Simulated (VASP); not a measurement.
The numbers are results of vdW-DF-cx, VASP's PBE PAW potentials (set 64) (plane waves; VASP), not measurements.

VASP input:

File KPOINTS:
```
k-points along high-symmetry lines
15
Line-mode
Reciprocal
  0.000000   0.000000   0.000000 ! GAMMA
  0.500000   0.000000   0.500000 ! X

  0.500000   0.000000   0.500000 ! X
  0.625000   0.250000   0.625000 ! U

  0.375000   0.375000   0.750000 ! K
  0.000000   0.000000   0.000000 ! GAMMA

  0.000000   0.000000   0.000000 ! GAMMA
  0.500000   0.500000   0.500000 ! L

  0.500000   0.500000   0.500000 ! L
  0.500000   0.250000   0.750000 ! W

  0.500000   0.250000   0.750000 ! W
  0.500000   0.000000   0.500000 ! X
```

**POSCAR**
```
Pt
3.9285520
  0.0000000000   0.4999999961   0.4999999961
  0.4999999961   0.0000000000   0.4999999961
  0.4999999961   0.4999999961   0.0000000000
Pt
1
Cart
  0.0000000000   0.0000000000   0.0000000000
```

### INCAR
```
SIGMA=0.05   ! width (eV)
LWAVE=.FALSE.
AGGAC=0.0
LORBIT=11   ! lm-projected
ALGO=Normal   ! blocked Davidson
NELM=100   ! most electronic steps
PREC=Accurate
LREAL=.FALSE.   ! projection in real space or not
GGA=CX
LUSE_VDW=.TRUE.
ISMEAR=0   ! Gaussian
SYSTEM=Pt
LCHARG=.FALSE.
LASPH=.TRUE.   ! aspherical one-centre terms
ENCUT=520   ! plane-wave cut-off (eV)
ICHARG=11   ! fixed density
EDIFF=1E-7   ! SCF stop (eV)
LMAXMIX=6   ! l cut-off of mixed one-centre charges
```

POTCAR, in this order: Pt (PBE.64 set). Program: vasp_std. Read from the step before: CHGCAR.

The resulting files:

### OSZICAR
```
       N       E                     dE             d eps       ncg     rms          rms(c)
DAV:   1     0.425227360368E+02    0.42523E+02   -0.56293E+03  1660   0.103E+03
DAV:   2    -0.339439169867E+01   -0.45917E+02   -0.43792E+02  1735   0.191E+02
DAV:   3    -0.386400717222E+01   -0.46962E+00   -0.45889E+00  1826   0.191E+01
DAV:   4    -0.386599547492E+01   -0.19883E-02   -0.19882E-02  1873   0.132E+00
DAV:   5    -0.386601206502E+01   -0.16590E-04   -0.16591E-04  1845   0.106E-01
DAV:   6    -0.386601223109E+01   -0.16607E-06   -0.16492E-06  1863   0.988E-03
DAV:   7    -0.386601223167E+01   -0.58424E-09   -0.20232E-08  1843   0.103E-03
   1 F= -.38660122E+01 E0= -.38655688E+01  d E =-.886852E-03
```

**OUTCAR**
```
 val. band max:       11.2458662025   @ k =   0.5804   0.1607   0.5804

 cond. band min:      11.3039618129   @ k =   0.5714   0.1429   0.5714



 k-point     1 :       0.0000    0.0000    0.0000
  band No.  band energies     occupation
      1       0.8459      2.00000
      2       7.2753      2.00000
      3       7.2753      2.00000
      4       7.2753      2.00000
      5       9.4237      2.00000
      6       9.4237      2.00000
      7      25.7712      0.00000
      8      30.6398      0.00000
      9      30.6398      0.00000

 k-point     2 :       0.0357    0.0000    0.0357
  band No.  band energies     occupation
      1       0.9145      2.00000
      2       7.2297      2.00000
      3       7.3106      2.00000
      4       7.3106      2.00000
      5       9.3729      2.00000
      6       9.4419      2.00000
      7      25.8793      0.00000
      8      30.4187      0.00000
      9      30.6551      0.00000

 k-point     3 :       0.0714    0.0000    0.0714
  band No.  band energies     occupation
      1       1.1183      2.00000
      2       7.0974      2.00000
      3       7.4160      2.00000
      4       7.4160      2.00000
      5       9.2256      2.00000
      6       9.4956      2.00000
      7      26.1975      0.00000
      8      29.9308      0.00000
      9      30.6817      0.00000

 k-point     4 :       0.1071    0.0000    0.1071
  band No.  band energies     occupation
      1       1.4506      2.00000
      2       6.8913      2.00000
      3       7.5906      2.00000
      4       7.5906      2.00000
      5       8.9971      2.00000
      6       9.5832      2.00000
      7      26.7082      0.00000
      8      29.4254      0.00000
      9      30.6574      0.00000

 k-point     5 :       0.1429    0.0000    0.1429
  band No.  band energies     occupation
      1       1.8985      2.00000
      2       6.6292      2.00000
      3       7.8321      2.00000
      4       7.8321      2.00000
...
```

The density is held fixed in this step, so its total energy and stress have no physical meaning. Unless said otherwise, spin-orbit coupling is left out, though it shifts the bands of the heavy elements here.

Pt is a metal: the "val. band max" and "cond. band min" in the OUTCAR are only the highest filled and lowest empty levels at the sampled k-points, and their spacing is no band gap.

The compound is Pt in the fcc structure. It was relaxed first.
